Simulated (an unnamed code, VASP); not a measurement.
## Li2SnSb2 in two plane-wave programs

Aim: how closely do two programs agree when they are given the same cell, functional and k mesh? The cell is invented: As first built, before any earlier steps moved the atoms or strained the cell (in the runner's words): Sb for N, Sn for Hf in the Li2HfN2 structure of space group P-3m1. It may not be a known or stable phase. The cell is taken from a series of runs on this material, whose earlier steps may have relaxed, scaled, displaced or heated it; both programs get it as it stands.

Program: the unnamed code. Level of theory: plane waves, with VASP 6.6.1 beside it; LDA. Results are calculated unless marked as measured.

### Step 1. Starting point

It takes space group P-3m1 (No. 164, trigonal). The conventional cell has a = 3.504 Å, b = 3.504 Å, c = 5.871 Å, α = 90.00°, β = 90.00°, γ = 120.00°. Nearest to Li lie 4 Sb at 2.24 to 2.33 Å and 3 Li at 2.45 Å. Nearest to Sn lie 6 Sb at 2.40 Å. Sb has 4 Li at 2.24 to 2.33 Å and 3 Sn at 2.40 Å nearest. It derives from Li2HfN2. As first built, before any earlier steps moved the atoms or strained the cell (in the runner's words): Sb for N, Sn for Hf in the Li2HfN2 structure of space group P-3m1. Farther neighbours are not listed.

Coordinates:

```xyz
5
Lattice="3.5042 0.0000 0.0000 -1.7521 3.0348 0.0000 0.0000 0.0000 5.8711" Properties=species:S:1:pos:R:3 pbc="T T T"
Li    1.7521    1.0116    2.2474
Li    0.0000    2.0232    3.6237
Sn    0.0000    0.0000    0.0000
Sb    1.7521    1.0116    4.5759
Sb    0.0000    2.0232    1.2953
```

### Step 2. VASP: relaxation of cell and atoms, LDA

The relaxed volume is the usual yardstick between codes: in a stiff, nearly cubic crystal its relative difference is about their pressure difference at one cell divided by the bulk modulus.

Lines of VASP's logs that name or quote its potential files are left out.

INCAR

```
SYSTEM = Li2SnSb2
  ALGO = Normal
  EDIFF = 1E-6
  EDIFFG = -0.02
  ENCUT = 600
  GGA = CA
  IBRION = 2
  ISIF = 3
  ISMEAR = 0
  LASPH = .TRUE.
  LCHARG = .FALSE.
  LREAL = .FALSE.
  LWAVE = .FALSE.
  NELM = 60
  NSW = 80
  PREC = Accurate
  SIGMA = 0.03
```

POSCAR

```
Li2SnSb2
1.0
    3.5042378649      0.0000000000      0.0000000000
   -1.7521189324      3.0347590119      0.0000000000
    0.0000000000      0.0000000000      5.8711329813
Li Sn Sb
2 1 2
Direct
    0.6666666667      0.3333333333      0.3827885700
    0.3333333333      0.6666666667      0.6172114300
    0.0000000000      0.0000000000      0.0000000000
    0.6666666667      0.3333333333      0.7793848600
    0.3333333333      0.6666666667      0.2206151400
```

KPOINTS

```
k-points
0
G
  8 8 4
  0 0 0
```

The projector-augmented-wave data sets are Li_sv, Sn_d and Sb (LDA family, release 64).

The run is started by

```
> mpirun -np 1 vasp_std > vasp.out
```

Numbers of over 12 decimals in the logs are rounded to 6 here.

The log of the run:

```text
[banner, memory and clock lines left out]
POSCAR found type information on POSCAR LiSnSb
 POSCAR found :  3 types and       5 ions
 LDA part: xc-table for (Slater(with rela. corr.)+CA(PZ))
 , standard interpolation
 POSCAR, INCAR and KPOINTS ok, starting setup
 FFT: planning ... GRIDC
 FFT: planning ... GRID_SOFT
 FFT: planning ... GRID
 WAVECAR not read
 entering main loop
N       E                     dE             d eps       ncg     rms          rms(c)
DAV:   1     0.263824029050E+03    0.26382E+03   -0.14976E+04  1330   0.213E+03
DAV:   2     0.239032494474E+02   -0.23992E+03   -0.23415E+03  1430   0.490E+02
DAV:   3    -0.387571949935E+01   -0.27779E+02   -0.26789E+02  1857   0.133E+02
DAV:   4    -0.825576242294E+01   -0.43800E+01   -0.43431E+01  2315   0.393E+01
DAV:   5    -0.841197144954E+01   -0.15621E+00   -0.15598E+00  1830   0.796E+00    0.104E+01
DAV:   6    -0.699413286810E+01    0.14178E+01   -0.34167E+00  1785   0.198E+01    0.663E+00
DAV:   7    -0.681481635955E+01    0.17932E+00   -0.54320E-01  1662   0.461E+00    0.269E+00
DAV:   8    -0.677611879257E+01    0.38698E-01   -0.91452E-02  1869   0.304E+00    0.491E-01
DAV:   9    -0.677400608889E+01    0.21127E-02   -0.30580E-02  1943   0.178E+00    0.207E-01
DAV:  10    -0.677284503272E+01    0.11611E-02   -0.36451E-03  1789   0.504E-01    0.145E-01
DAV:  11    -0.677271123392E+01    0.13380E-03   -0.11289E-03  1732   0.238E-01    0.253E-02
DAV:  12    -0.677270550586E+01    0.57281E-05   -0.20086E-04  1574   0.922E-02    0.116E-02
DAV:  13    -0.677270277948E+01    0.27264E-05   -0.21737E-05  1755   0.376E-02    0.840E-03
DAV:  14    -0.677270264870E+01    0.13078E-06   -0.26170E-06  1478   0.124E-02
   1 F= -.67727026E+01 E0= -.67717601E+01  d E =-.677270E+01
[... from here on, the cycles between the ionic steps are left out ...]
   2 F= -.14735975E+02 E0= -.14734889E+02  d E =-.796327E+01
   3 F= -.18755942E+02 E0= -.18755649E+02  d E =-.119832E+02
   4 F= -.18765493E+02 E0= -.18765239E+02  d E =-.119928E+02
   5 F= -.18771258E+02 E0= -.18771035E+02  d E =-.119986E+02
   6 F= -.18968621E+02 E0= -.18968225E+02  d E =-.197363E+00
   7 F= -.19062349E+02 E0= -.19061686E+02  d E =-.291091E+00
   8 F= -.19128793E+02 E0= -.19127970E+02  d E =-.664434E-01
   9 F= -.19130684E+02 E0= -.19129952E+02  d E =-.683348E-01
  10 F= -.19146142E+02 E0= -.19145549E+02  d E =-.154584E-01
  11 F= -.19163405E+02 E0= -.19162802E+02  d E =-.327206E-01
  12 F= -.19171756E+02 E0= -.19171131E+02  d E =-.835190E-02
  13 F= -.19176208E+02 E0= -.19175767E+02  d E =-.128032E-01
  14 F= -.19178520E+02 E0= -.19178120E+02  d E =-.231251E-02
  15 F= -.19179051E+02 E0= -.19178644E+02  d E =-.284356E-02
       N       E                     dE             d eps       ncg     rms          rms(c)
DAV:   1    -0.191799810003E+02   -0.92886E-03   -0.18746E-01  1330   0.364E+00    0.154E-01
DAV:   2    -0.191797088089E+02    0.27219E-03   -0.41724E-03  1528   0.652E-01    0.926E-02
DAV:   3    -0.191794832779E+02    0.22553E-03   -0.79772E-04  2025   0.328E-01    0.216E-02
DAV:   4    -0.191794805547E+02    0.27232E-05   -0.12391E-04  1485   0.853E-02    0.966E-03
DAV:   5    -0.191794794063E+02    0.11484E-05   -0.77811E-06  2003   0.334E-02    0.286E-03
DAV:   6    -0.191794794280E+02   -0.21674E-07   -0.14365E-06   891   0.128E-02
  16 F= -.19179479E+02 E0= -.19179067E+02  d E =-.428092E-03
[... lines that VASP prints between these steps are left out, but for these:]
 ZBRENT: interpolating
 ZBRENT: interpolating
 reached required accuracy - stopping structural energy minimisation
```

Hardware: 1 MPI rank of an x86-64 processor (model not recorded), shared host.

OUTCAR, selected parts (step 2):

```text
 ion  position               nearest neighbor table
   1  0.667  0.333  0.383-   5 2.24   5 2.24   5 2.24   4 2.33   2 2.45   2 2.45   2 2.45   3 3.02
                             3 3.02   3 3.02
   2  0.333  0.667  0.617-   4 2.24   4 2.24   4 2.24   5 2.33   1 2.45   1 2.45   1 2.45   3 3.02
                             3 3.02   3 3.02
   3  0.000  0.000  0.000-   4 2.40   5 2.40   5 2.40   4 2.40   4 2.40   5 2.40   1 3.02   2 3.02
                             2 3.02   1 3.02   2 3.02   1 3.02
   4  0.667  0.333  0.779-   2 2.24   2 2.24   2 2.24   1 2.33   3 2.40   3 2.40   3 2.40   5 3.29
                             5 3.29   5 3.29
   5  0.333  0.667  0.221-   1 2.24   1 2.24   1 2.24   2 2.33   3 2.40   3 2.40   3 2.40   4 3.29
                             4 3.29   4 3.29

----------------------------------------------------------------------------------------

  volume of cell :      62.4367

  direct lattice vectors                    reciprocal lattice vectors
     3.504237865  0.000000000  0.000000000     0.285368756  0.164757728  0.000000000
    -1.752118932  3.034759012  0.000000000     0.000000000  0.329515456  0.000000000
     0.000000000  0.000000000  5.871132981     0.000000000  0.000000000  0.170324877

 Following reciprocal coordinates:
            Coordinates               Weight
  0.000000  0.000000  0.000000      1.000000
  0.125000 -0.000000  0.000000      6.000000
  0.250000 -0.000000  0.000000      6.000000
  0.375000 -0.000000  0.000000      6.000000
  0.500000 -0.000000  0.000000      3.000000
  0.125000  0.125000  0.000000      6.000000
  0.250000  0.125000  0.000000     12.000000
  0.375000  0.125000  0.000000     12.000000
  0.250000  0.250000  0.000000      6.000000
  0.375000  0.250000  0.000000      6.000000
[...]
13       4.1201      2.00000
     14       4.9160      2.00000
     15       5.8741      0.00000
     16       6.3589      0.00000
     17       7.9344      0.00000
     18       8.6689      0.00000
     19       8.6827      0.00000

 k-point    15 :       0.0000    0.2500    0.2500
  band No.  band energies     occupation
      1     -39.6169      2.00000
      2     -39.5991      2.00000
      3     -15.7045      2.00000
      4     -15.6922      2.00000
      5     -15.6676      2.00000
      6     -15.6617      2.00000
      7     -15.6596      2.00000
      8      -4.9880      2.00000
      9      -3.4129      2.00000
     10      -0.1478      2.00000
     11       2.5758      2.00000
     12       3.7408      2.00000
     13       4.1907      2.00000
     14       4.2951      2.00000
     15       5.6400      1.40479
     16       5.8225      0.00000
     17       8.8909      0.00000
     18       9.3410      0.00000
     19       9.3550      0.00000

 k-point    16 :       0.3750   -0.0000    0.2500
  band No.  band energies     occupation
      1     -39.6139      2.00000
      2     -39.6020      2.00000
      3     -15.7108      2.00000
      4     -15.6906      2.00000
      5     -15.6696      2.00000
      6     -15.6574      2.00000
      7     -15.6556      2.00000
      8      -4.2528      2.00000
      9      -3.1608      2.00000
     10      -0.7736      2.00000
     11       1.4784      2.00000
     12       2.9681      2.00000
     13       3.6478      2.00000
     14       4.7304      2.00000
     15       5.4834      2.00000
     16       5.6129      1.92951
     17       7.4710      0.00000
     18       8.4132      0.00000
     19       8.8020      0.00000

 k-point    17 :       0.0000    0.3750    0.2500
  band No.  band energies     occupation
      1     -39.6138      2.00000
      2     -39.6021      2.00000
      3     -15.7108      2.00000
      4     -15.6906      2.00000
      5     -15.6696      2.00000
      6     -15.6574      2.00000
      7     -15.6556      2.00000
      8      -4.2573      2.00000
      9      -3.1360      2.00000
     10      -0.8920      2.00000
     11       1.7759      2.00000
     12       3.1202      2.00000
     13       3.6765      2.00000
     14       4.1553      2.00000
     15       5.2536      2.00000
     16       5.3852      2.00000
     17       8.4492      0.00000
     18       9.0652      0.00000
     19       9.0856      0.00000

 [... further k-points ...]

------------------------ aborting loop because EDIFF is reached ----------------------------------------

  FORCE on cell =-STRESS in cart. coord.  units (eV):
  Direction    XX          YY          ZZ          XY          YZ          ZX
  --------------------------------------------------------------------------------------
  augment   177.21178   177.21171   176.85440    -0.00006     0.00000    -0.00000
  -------------------------------------------------------------------------------------
  Total        0.0255231      0.0255231      0.0463197      0.0000000      0.0000000     -0.0000000
  in kB        0.3586866      0.3586866      0.6509490      0.0000000      0.0000000     -0.0000000
  external PRESSURE =       0.4561074 kB  Pullay stress =       0.0000000 kB

 VOLUME and BASIS-vectors are now :
 -----------------------------------------------------------------------------
  energy-cutoff  :      600.00
  volume of cell :      114.01
      direct lattice vectors                 reciprocal lattice vectors
     4.206539650  0.000000000  0.000000000     0.237725086  0.137250642  0.000000000
    -2.103269825  3.642970199 -0.000000000    -0.000000000  0.274501285  0.000000000
    -0.000000000 -0.000000000  7.439582217    -0.000000000  0.000000000  0.134416150

 POSITION                                       TOTAL-FORCE (eV/Angst)
 -----------------------------------------------------------------------------------
      2.10327      1.21432      2.98082        -0.000000     -0.000000      0.013386
     -0.00000      2.42865      4.45876         0.000000      0.000000     -0.013386
     -0.00000     -0.00000      7.43958         0.000000     -0.000000      0.000000
      2.10327      1.21432      5.72372        -0.000000     -0.000000      0.009886
     -0.00000      2.42865      1.71587         0.000000      0.000000     -0.009886
 -----------------------------------------------------------------------------------
    total drift:                                0.000000      0.000000      0.000000

  FREE ENERGIE OF THE ION-ELECTRON SYSTEM (eV)
  ---------------------------------------------------
  free  energy   TOTEN  =       -19.1794794280 eV

  energy  without entropy=      -19.1786549784  energy(sigma->0) =      -19.17906720

 reached required accuracy - stopping structural energy minimisation

[... 7 further parts left out ...]
```

(Continued in part 2 of 2.)

[Lines on the potential files, build, host, timing and source positions are cut from VASP's logs without a mark.]

[Logs are printed without paths, hosts, clocks, repeated set-up lines and the standing remarks that a program may print on its own settings, such as how far it seeks lower states.]

[Hosts, paths, dates, database ids (printed as entryN), source tags and the programs' standing remarks are cut or masked in the printed files.]

[VASP runs that did not converge can be left out without a line of their own.]
